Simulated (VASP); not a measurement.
Method: PBE GGA, VASP's PBE PAW potentials (set 64) (plane waves; VASP 6.6.1).

VASP ran on this input.

INCAR:
```
LCHARG = F
ALGO = Normal   ! blocked Davidson
ISIF = 2
PREC = Accurate
LMAXMIX = 4
EDIFF = 1E-7   ! SCF stop (eV)
ENCUT = 480   ! plane-wave cut-off (eV)
SIGMA = 0.1
LREAL = F   ! projection in real space or not
SYSTEM = Ru
GGA = PE   ! PBE
ISMEAR = 1   ! Methfessel-Paxton
LWAVE = F
LASPH = T   ! aspherical one-centre terms
NELM = 100   ! most electronic steps
```

File KPOINTS:
```
K-points
0
Gamma
  14 14 8
0 0 0
```

**POSCAR**
```
Ru
1
    1.3595950304    -2.3548878277     0.0000000000
    1.3595950304     2.3548878277     0.0000000000
    0.0000000000     0.0000000000     4.2855853732
Ru
2
Direct
  0.3333330000   0.6666670000   0.2383329824
  0.6666670000   0.3333330000   0.7500000000
```

POTCAR, in this order: Ru_pv (PBE.64 set). Program: vasp_std.

Q: Estimate the energy per atom (σ→0), pressure, largest force, band gap (on the k-mesh).

A: 
| Property | Result |
|---|---|
| energy per atom (σ→0) | -9.223 eV/atom |
| band gap (on the k-mesh) | none (metal, semimetal or under 0.01 eV) |
| pressure | 1.48 GPa |
| largest force | 0.625 eV/Å |

File OSZICAR:
```
...
DAV:   8    -0.184469646395E+02    0.81496E-02   -0.69851E-03  6204   0.999E-01    0.207E-01
DAV:   9    -0.184469194743E+02    0.45165E-04   -0.55844E-04  7814   0.252E-01    0.476E-02
DAV:  10    -0.184469346745E+02   -0.15200E-04   -0.14724E-05  6748   0.389E-02    0.817E-03
DAV:  11    -0.184469338950E+02    0.77944E-06   -0.11094E-06  6730   0.991E-03    0.195E-03
DAV:  12    -0.184469336047E+02    0.29029E-06   -0.76519E-08  3826   0.236E-03    0.102E-03
DAV:  13    -0.184469338440E+02   -0.23927E-06   -0.90731E-09  3070   0.836E-04    0.183E-04
DAV:  14    -0.184469338568E+02   -0.12817E-07   -0.25282E-09  3046   0.365E-04
   1 F= -.18446934E+02 E0= -.18446448E+02  d E =-.145783E-02
```

The compound is Ru in the hcp structure. This cell was strained or had an atom moved on purpose.
